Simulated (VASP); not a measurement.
These are rev-vdW-DF2, VASP's PBE PAW potentials (set 64) (plane waves; VASP) values and carry that method's errors.

The input files of a VASP run:

INCAR:
```
SYSTEM = Cu3Au
PREC = Accurate; ENCUT = 520; LREAL = .FALSE.
LASPH = .TRUE.
EDIFF = 1E-7; NELM = 100; ALGO = Normal
LMAXMIX = 6
ISMEAR = 1; SIGMA = 0.1
GGA = MK; LUSE_VDW = .TRUE.; AGGAC = 0.0
PARAM1 = 0.1234568; PARAM2 = 0.7114; ZAB_VDW = -1.8867
ISIF = 2
LWAVE = .FALSE.; LCHARG = .FALSE.
```

### POSCAR
```
Cu3Au
1
    3.7897475675     0.0000000000     0.0000000000
    0.0000000000     3.7897475675     0.0000000000
    0.0000000000     0.0000000000     3.7897475675
Cu Au
3 1
Direct
  0.0000000000   0.5000000000   0.5000000000
  0.5000000000   0.0000000000   0.5000000000
  0.5000000000   0.5000000000   0.0000000000
  0.0000000000   0.0000000000   0.0000000000
```

### KPOINTS
```
Automatic mesh
0
Gamma
8 8 8
0 0 0
```

POTCAR, in this order: Cu Au (PBE.64 set). Program: vasp_std.

The run wrote:

OSZICAR:
```
       N       E                     dE             d eps       ncg     rms          rms(c)
DAV:   1     0.366917633155E+03    0.36692E+03   -0.20610E+04  1852   0.271E+03
DAV:   2     0.279364649789E+02   -0.33898E+03   -0.32978E+03  1820   0.445E+02
DAV:   3    -0.624052375931E+01   -0.34177E+02   -0.32478E+02  2324   0.177E+02
DAV:   4    -0.742146410232E+01   -0.11809E+01   -0.11564E+01  2566   0.362E+01
DAV:   5    -0.743402622135E+01   -0.12562E-01   -0.12553E-01  2612   0.327E+00    0.149E+01
DAV:   6    -0.596196668740E+01    0.14721E+01   -0.26843E+01  2116   0.116E+02    0.732E+00
DAV:   7    -0.485147458203E+01    0.11105E+01   -0.67897E+00  2230   0.855E+01    0.454E+00
DAV:   8    -0.484610989230E+01    0.53647E-02   -0.43421E-01  2524   0.798E+00    0.306E+00
DAV:   9    -0.484916934680E+01   -0.30595E-02   -0.28577E-01  2802   0.129E+01    0.189E+00
DAV:  10    -0.482043006407E+01    0.28739E-01   -0.14129E-01  2958   0.103E+01    0.169E-01
DAV:  11    -0.482131436115E+01   -0.88430E-03   -0.13452E-02  2652   0.140E+00    0.203E-01
DAV:  12    -0.482117562303E+01    0.13874E-03   -0.29964E-04  2768   0.221E-01    0.780E-02
DAV:  13    -0.482113407877E+01    0.41544E-04   -0.18518E-04  2600   0.137E-01    0.188E-02
DAV:  14    -0.482113385082E+01    0.22795E-06   -0.12637E-05  2264   0.363E-02    0.928E-03
DAV:  15    -0.482113386645E+01   -0.15628E-07   -0.46890E-07  1740   0.107E-02
   1 F= -.48211339E+01 E0= -.48209927E+01  d E =-.423387E-03
```

### OUTCAR
```
------------------------ aborting loop because EDIFF is reached ----------------------------------------
  FORCE on cell =-STRESS in cart. coord.  units (eV):
  Direction    XX          YY          ZZ          XY          YZ          ZX
  --------------------------------------------------------------------------------------
  Total       -1.1983163     -1.1983163     -1.1983163     -0.0000000     -0.0000000     -0.0000000
  in kB      -35.2737154    -35.2737154    -35.2737154     -0.0000000     -0.0000000     -0.0000000
  external PRESSURE =     -35.2737154 kB  Pullay stress =       0.0000000 kB
  volume of cell :       54.43
      direct lattice vectors                 reciprocal lattice vectors
     3.789747568  0.000000000  0.000000000     0.263869818  0.000000000  0.000000000
     0.000000000  3.789747568  0.000000000     0.000000000  0.263869818  0.000000000
     0.000000000  0.000000000  3.789747568     0.000000000  0.000000000  0.263869818
  FREE ENERGIE OF THE ION-ELECTRON SYSTEM (eV)
  ---------------------------------------------------
  free  energy   TOTEN  =        -4.8211338665 eV

  energy  without entropy=       -4.8207104791  energy(sigma->0) =       -4.82099274
```
(Selected blocks of OUTCAR.)

OUTCAR:
```
 val. band max:        7.6778499710   @ k =   0.3750   0.3750   0.1250

 cond. band min:       7.7716579175   @ k =   0.2500   0.2500   0.0000


 Fermi energy:         7.7470987858

 k-point     1 :       0.0000    0.0000    0.0000
  band No.  band energies     occupation
      1      -1.6584      2.00000
      2       1.5537      2.00000
      3       1.5537      2.00000
      4       2.3287      2.00000
      5       2.3287      2.00000
      6       2.3287      2.00000
      7       3.3050      2.00000
      8       4.6580      2.00000
      9       4.6580      2.00000
     10       4.6580      2.00000
     11       5.4658      2.00000
     12       5.4658      2.00000
     13       6.0285      2.00000
     14       6.0576      2.00000
     15       6.0576      2.00000
     16       6.1656      2.00000
     17       6.1656      2.00000
     18       6.1656      2.00000
     19       6.2962      2.00000
     20       6.2962      2.00000
     21       6.2962      2.00000
     22       9.0298     -0.00000
     23       9.0298     -0.00000
     24       9.0298     -0.00000
     25      13.4369      0.00000
     26      14.9083      0.00000

 k-point     2 :       0.1250    0.0000    0.0000
  band No.  band energies     occupation
      1      -1.4754      2.00000
      2       1.6207      2.00000
      3       1.6379      2.00000
      4       2.3643      2.00000
      5       2.3716      2.00000
      6       2.3716      2.00000
      7       3.3488      2.00000
      8       4.6119      2.00000
      9       4.6926      2.00000
     10       4.6926      2.00000
     11       5.4058      2.00000
     12       5.4870      2.00000
     13       5.9030      2.00000
     14       5.9030      2.00000
     15       5.9729      2.00000
     16       5.9828      2.00000
     17       6.0246      2.00000
     18       6.1394      2.00000
     19       6.1394      2.00000
     20       6.1656      2.00000
     21       6.2960      2.00000
     22       8.0095     -0.00130
...
```

Unless said otherwise, spin-orbit coupling is left out, though it shifts the bands of the heavy elements here.

The compound is Cu3Au in the L1_2 structure. This cell is one point of a volume scan, at 1.03 of the reference volume.
